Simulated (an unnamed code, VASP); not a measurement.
# GeCl2 in two plane-wave programs

Wanted: the spread between two codes on one cell, functional and k mesh. The cell is generated by rule, not measured, and may not be a known phase. The cell is taken from a series of runs on this material, whose earlier steps may have relaxed, scaled, displaced or heated it; both programs get it as it stands.

Calculated with the unnamed code; plane waves, with VASP 6.6.1 beside it; PBEsol.

The structure was built from a prototype and need not be the compound's stable phase.

## (1) The starting structure

Symmetry: Fm-3m, No. 225, cubic system. Conventional cell: a = 6.490 Å, b = 6.490 Å, c = 6.490 Å, α = 90.00°, β = 90.00°, γ = 90.00°. Nearest to Ge lie 8 Cl at 2.81 Å. Cl has 4 Ge at 2.81 Å nearest. Farther neighbours and most contacts between anions are not listed.

## (2) the unnamed code: zone-centre phonons, PBEsol

The unnamed code runs on its default PAW (the set named soft_2) files.

Second derivatives magnify differences that forces hide, and they need a tight electronic threshold.

Input file input.yaml:

```yaml
crystal:
  lattice:
    - [0.0, 3.2449479433, 3.2449479433]
    - [3.2449479433, 0.0, 3.2449479433]
    - [3.2449479433, 3.2449479433, 0.0]
  atoms:
    - { symbol: Ge, position: [0.0, 0.0, 0.0] }
    - { symbol: Cl, position: [0.25, 0.25, 0.25] }
    - { symbol: Cl, position: [0.75, 0.75, 0.75] }
kpoints:
  mp_grid: { grid: [8, 8, 8] }
hamiltonian:
  xc: pbesol
scf:
  occupations: { method: fixed }
output:
  eigenvalues: true
phonons:
  method: dfpt
  qmesh: [4, 4, 4]
  temperatures: { t_max: 1000, t_step: 50 }
  qpath:
    path:
      - [[0.0, 0.0, 0.0], [0.5, 0.0, 0.5], [0.625, 0.25, 0.625]]
      - [[0.375, 0.375, 0.75], [0.0, 0.0, 0.0], [0.5, 0.5, 0.5], [0.5, 0.25, 0.75], [0.5, 0.0, 0.5]]
    npoints: 10
  non_analytic_term:
    high_frequency_dielectric_tensor: [[6.1697, 0.0, 0.0], [0.0, 6.1697, 0.0], [0.0, 0.0, 6.1697]]
    born_effective_charges:
      - { species: Ge, tensor: [[4.0617, 0.0, 0.0], [0.0, 4.0617, 0.0], [0.0, 0.0, 4.0617]] }
      - { species: Cl, tensor: [[-2.0309, 0.0, 0.0], [0.0, -2.0309, 0.0], [0.0, 0.0, -2.0309]] }
      - { species: Cl, tensor: [[-2.0309, 0.0, 0.0], [0.0, -2.0309, 0.0], [0.0, 0.0, -2.0309]] }
    source: "zone-centre run at this cell"
```

Started as:

```sh
$ dft run input.yaml --threads 4 --pin off --max-ram 7168MiB --backend cpu --events-out ev --progress --plain --runs-dir out
```

Numbers of over 12 decimals in the logs are rounded to 6 here.

What it wrote:

```text
Warning: phonons: the dynamical matrix that this run interpolates holds no multipole term above the dipole-dipole one, and a site of this crystal is no centre of inversion, so its interpolated transverse optical and acoustic branches and sound speeds can stay off near Gamma, and the density of states and the thermodynamics with them. What a run solves at a wave vector of phonons.qpoints, Gamma apart, where the deck admits one, is free of this, and under fd what a larger phonons.supercell samples
Engine: dft, aarch64-unknown-linux-gnu
Pseudopotentials: kind: paw
Pseudopotential: Ge, paw, valence charge 14, recommended cutoff 420 eV (normal), Ge.paw
Pseudopotential: Cl, paw, valence charge 7, recommended cutoff 420 eV (normal), Cl.paw
Functional definition: PBEsol
  exchange = pbesol_x
  correlation = pbesol_c
Crystal: 3 atoms, lattice volume = 68.337 Å³
Basis set: ecut = 420 eV, 1363 PW (Γ), exchange–correlation on 64×64×64 points (8 copies of the dense FFT grid, shifted against one another)
Bands: 18, of which v1, the nominal top of the filled ones, is band 14 counted from 1 (13 counted from 0)
Symmetry: 48 space group operations
k-points: 29 of 512
Non-local potential: Ge, projectors of the file, l = 0: 2, l = 1: 2, l = 2: 3, l = 3: 1
Non-local potential: Cl, projectors of the file, l = 0: 2, l = 1: 2, l = 2: 2
PAW form: soft (Blöchl's): semilocal exchange-correlation on the pseudo side does not see the compensation charge
PAW frozen core: Ge, regenerated for the run's functional, and the local potential with it (the file was generated under x = pbe(κ = 0.804, μ = 0.219515), c = pbe(β = 0.066725))
PAW frozen core: Cl, regenerated for the run's functional, and the local potential with it (the file was generated under x = pbe(κ = 0.804, μ = 0.219515), c = pbe(β = 0.066725))
PAW one-centre angular grid: Ge, 590 points (default); XC on 64 Gauss nodes
PAW one-centre angular grid: Cl, 110 points (default); XC on 64 Gauss nodes
Initial density: superposition of atomic densities (neutral atoms: chi_scale 0, normalization atom), corrected by the library's trained network
Initial wavefunctions: pseudopotential atomic-orbital guess
Functional: x = pbesol(κ = 0.804, μ = 0.123457), c = pbesol(β = 0.046)
SCF iter   1: F=—  HF=-6377.050437 eV  |F-HF|=—  |Δ(HF+E_count)|=         —  Δρ=4.15e-3  dr2=1.77e-2  ethr=1.77e-3  ⟨swp⟩=4.2  Hψ=2157  notcnv=0  defer=30
preconditioner: auto → none  [insulator: Δε(μ)=2.343 eV  Ē_g=17.037 eV  n_scr=14 (ndim 8)  ℏωp=23.8 eV  f_vac=0.084  ε∞_Penn≈2.9]
SCF iter   2: F=—  HF=-6377.044680 eV  |F-HF|=—  |Δ(HF+E_count)|=   5.76e-3  Δρ=1.39e-3  dr2=1.40e-3  ethr=6.32e-5  ⟨swp⟩=2.2  Hψ=1064  notcnv=0  defer=51
SCF iter   3: F=—  HF=-6377.044473 eV  |F-HF|=—  |Δ(HF+E_count)|=   2.06e-4  Δρ=6.43e-4  dr2=1.56e-4  ethr=4.99e-6  ⟨swp⟩=3.0  Hψ=992  notcnv=0  defer=52
SCF iter   4: F=—  HF=-6377.044615 eV  |F-HF|=—  |Δ(HF+E_count)|=   1.41e-4  Δρ=1.67e-4  dr2=1.13e-5  ethr=5.57e-7  ⟨swp⟩=2.2  Hψ=777  notcnv=0  defer=36
SCF iter   5: F=—  HF=-6377.044627 eV  |F-HF|=—  |Δ(HF+E_count)|=   1.19e-5  Δρ=1.99e-5  dr2=1.35e-7  ethr=4.03e-8  ⟨swp⟩=2.0  Hψ=911  notcnv=0  defer=22
SCF iter   6: F=—  HF=-6377.044625 eV  |F-HF|=—  |Δ(HF+E_count)|=   1.39e-6  Δρ=3.33e-6  dr2=5.13e-9  ethr=4.83e-10  ⟨swp⟩=2.1  Hψ=774  notcnv=0
SCF iter   7: F=—  HF=-6377.044625 eV  |F-HF|=—  |Δ(HF+E_count)|=   4.81e-8  Δρ=2.65e-7  dr2=6.11e-11  ethr=1.83e-11  ⟨swp⟩=2.1  Hψ=931  notcnv=0
SCF iter   8: F=-6377.044625 eV  HF=-6377.044625 eV  |F-HF|=3.64e-12  |Δ(HF+E_count)|=  6.67e-10  Δρ=2.87e-8  dr2=6.65e-13  ethr=1.00e-12  ⟨swp⟩=9.2  Hψ=3124  notcnv=0
SCF 1 converged in 8 iterations: F = -6377.044625 eV  dr2 = 6.65e-13
  Residual-converged pass: ⟨swp⟩=1.1  Hψ=641  notcnv=0  max |occ|·‖R‖ = 6.9e-9 eV (tolerance 1.0e-8 eV)  dr2=6.65e-13  dr2_onsite=9.24e-14  max |Δocc| = 0.0e0
  greatest PAW one-centre occupation: 0.998 electrons in one spin orbital (limit 2), on the Ge atom at site 0 (counted from 0), in its partial waves of l = 2
NSCF: frozen V_eff on 29 k-points
NSCF: frozen V_eff on 59 k-points
DFPT response loops at q = (0, 0, 0) (fractional): preconditioner auto → none (the input reference at scf.mixing.eps_inf says where Resta's filter doesn't serve); β = 0.50; Broyden in place of MSR1
NSCF: frozen V_eff on 576 k-points
DFPT response loops at q = (0, 0, 0.25) (fractional): preconditioner auto → Resta (q_TF=auto, 2.351 Å⁻¹)  ε∞=5.0 (no band partly filled); β = 1.00, the filter's whole step (`scf.mixing.beta` (0.50) is not read by the response loops at its default; to damp them type it under 1.00, their step now; it binds the ground state too); Broyden in place of MSR1
NSCF: frozen V_eff on 300 k-points
DFPT response loops at q = (0, 0, -0.5) (fractional): mixed as the last ones told, above
NSCF: frozen V_eff on 328 k-points
DFPT response loops at q = (0, 0.25, 0.25) (fractional): preconditioner auto → none (the input reference at scf.mixing.eps_inf says where Resta's filter doesn't serve); β = 0.50; Broyden in place of MSR1
NSCF: frozen V_eff on 1024 k-points
DFPT response loops at q = (0, 0.25, -0.5) (fractional): preconditioner auto → Resta (q_TF=auto, 2.351 Å⁻¹)  ε∞=5.0 (no band partly filled); β = 1.00, the filter's whole step (`scf.mixing.beta` (0.50) is not read by the response loops at its default; to damp them type it under 1.00, their step now; it binds the ground state too); Broyden in place of MSR1
NSCF: frozen V_eff on 576 k-points
DFPT response loops at q = (0, 0.25, -0.25) (fractional): mixed as the last ones told, above
NSCF: frozen V_eff on 190 k-points
DFPT response loops at q = (0, -0.5, -0.5) (fractional): mixed as the last ones told, above
NSCF: frozen V_eff on 328 k-points
DFPT response loops at q = (0.25, -0.5, -0.25) (fractional): mixed as the last ones told, above
SCF converged after 8 iterations
Free energy (F): -6377.044625 eV
Harris-Foulkes:  -6377.044625 eV  (|F-HF|=3.64e-12)
Internal energy: -6377.044625 eV  (E = F + TS)
E sigma→0 (E₀):  -6377.044625 eV
Fermi energy:    4.340526 eV
--- Per-component energies (eV) ---
  E_band       = -213.437679
  E_kinetic    = 428.962926
  E_local      = -3035.208397  (includes V_loc(G=0)·N_el)
  E_nonlocal   = 470.652644
  E_hartree    = 1259.978126
  E_xc         = -285.711164
  E_vxc        = -305.593107  (∫ρ·V_xc dr)
  E_paw        = -3254.170509  (= ΣΔE_a)
  E_vpaw       = -292.208457  (= ΣTr[D̂ρ^β])
  E_aug_tail   = 0.000428  (compensation charges beyond the density's cutoff)
  E_ewald      = -1962.623480
  E_core_change = 1.074800  (= ΣΔE_core)
  E_smearing   = -0.000000  (= −TS)
  E_closure    = 0.000000  (closes the sum)
  Σ components = -6377.044625   (vs F -6377.044625, Δ=0.00e0)
--- Band table (eV; the first three rows and the last of 29) ---
  k-point 0: bands = [... 10 lower, 1.4563, 2.7795, 2.7795, 2.7795, 7.0216, 7.0216, 7.0216, 12.2606]
  k-point 1: bands = [... 10 lower, 1.4375, 2.6941, 2.6941, 3.2715, 7.1423, 7.2034, 7.2034, 12.5207]
  k-point 2: bands = [... 10 lower, 1.4080, 2.4796, 2.4796, 3.9132, 7.6927, 7.6927, 7.7331, 13.1713]
  k-point 28: bands = [... 10 lower, 1.5718, 3.5171, 3.8201, 3.9084, 8.7548, 8.7548, 8.8533, 12.2713]
--- Phonons (Γ-DFPT): 2 representative perturbations + reference (Σ response iterations 7) ---
  ASR residual: 3.256e-5 → 0.000e0 eV/Å²; symmetrization residual: 2.572e-6 eV/Å²
  ASR residual per site (eV/Å²): 1.89e-5 3.26e-5 3.26e-5
  Γ frequencies (cm⁻¹): -57.92 -57.92 -57.92 0.00 0.00 0.00 197.67 197.67 197.67
--- Phonons (arbitrary-q DFPT): 8 irreducible q on the 4×4×4 mesh ---
  q = [0.0000, 0.0000, 0.0000] (star 1, of the zone-centre solve; hermiticity 1.94e-6, symmetrization 5.32e-12): -57.92 -57.92 -57.92 -0.00 0.00 0.00 197.67 197.67 197.67
  q = [0.0000, 0.0000, 0.2500] (star 8, 2 solved perturbations on 288 of 512 k-point pairs; hermiticity 7.99e-7, symmetrization 5.76e-12): -62.03 -62.03 70.59 70.59 79.02 172.61 184.74 184.74 209.42
  q = [0.0000, 0.0000, -0.5000] (star 4, 2 solved perturbations on 150 of 512 k-point pairs; hermiticity 3.78e-6, symmetrization 3.74e-6): -72.19 -72.19 87.67 112.24 112.24 162.66 164.90 164.90 187.15
  q = [0.0000, 0.2500, 0.2500] (star 6, 4 solved perturbations in 528 linear systems a pass and spin channel, the states on 164 of 512 k-point pairs; hermiticity 6.01e-7, symmetrization 7.70e-13): -78.61 -78.61 28.10 28.10 123.14 143.31 185.60 185.60 228.26
  q = [0.0000, 0.2500, -0.5000] (star 24, 4 solved perturbations in 1600 linear systems a pass and spin channel, the states on 512 of 512 k-point pairs; hermiticity 7.22e-7, symmetrization 9.62e-9): -76.22 -61.80 59.74 85.81 88.00 138.94 165.74 173.72 220.80
  q = [0.0000, 0.2500, -0.2500] (star 12, 4 solved perturbations in 904 linear systems a pass and spin channel, the states on 288 of 512 k-point pairs; hermiticity 1.45e-6, symmetrization 4.57e-12): -76.36 -64.39 47.07 106.29 126.93 133.96 153.04 182.15 213.28
  q = [0.0000, -0.5000, -0.5000] (star 3, 4 solved perturbations in 308 linear systems a pass and spin channel, the states on 95 of 512 k-point pairs; hermiticity 7.66e-7, symmetrization 2.10e-8): -78.33 -78.33 -61.04 44.55 44.55 166.22 167.35 167.35 233.70
  q = [0.2500, -0.5000, -0.2500] (star 6, 4 solved perturbations in 502 linear systems a pass and spin channel, the states on 164 of 512 k-point pairs; hermiticity 2.13e-6, symmetrization 1.59e-6): -73.39 -37.36 19.91 87.68 87.68 137.01 137.01 180.51 227.68
  sum rule: each row above includes the acoustic sum rule's correction from the zone centre's row sums; it moved no ω² by more than (0.50 cm⁻¹)²
  mesh force constants: q→R imaginary residual 9.32e-18; ASR residual 3.256e-5 → 0.000e0 eV/Å²; symmetrization residual 3.109e-15 eV/Å²
  interpolated dispersion: 63 rows × 9 modes
  density of states and harmonic sums: on the 20×20×20 q-mesh, interpolated from the force constants of a 4×4×4 supercell (with the dipole–dipole term of supplied tensors)
  largest difference from the sums on the solved wave vectors: F 1.41e-2 eV, S 1.89e-5 and C_V 4.75e-6 eV/K
  zero-point energy: 0.057841 eV/cell   skipped modes (ω ≤ 0): 534, of them read as no rigid motion or as one in doubt: 531 (2.054e0 modes/cell left out, lowest -82.60 cm⁻¹)   left out of the sums: 2.28e-1 of the cell's modes: C_V's classical limit lies that fraction below 3 k_B per atom; for a crystal, a wire or a layer, F and S can be off by more, and a phonons.interpolated_qmesh denser along its periods is the remedy for the sampling
```

It took 2.1 min on 4 threads of Arm Neoverse V2, shared host; peak memory 1.6 GiB.

(Continued in part 2 of 2.)

[Lines on the potential files, build, host, timing and source positions are cut from VASP's logs without a mark.]

[Logs are printed without paths, hosts, clocks, repeated set-up lines and the standing remarks that a program may print on its own settings, such as how far it seeks lower states.]

[Hosts, paths, dates, database ids (printed as entryN), source tags and the programs' standing remarks are cut or masked in the printed files.]

[VASP runs that did not converge can be left out without a line of their own.]
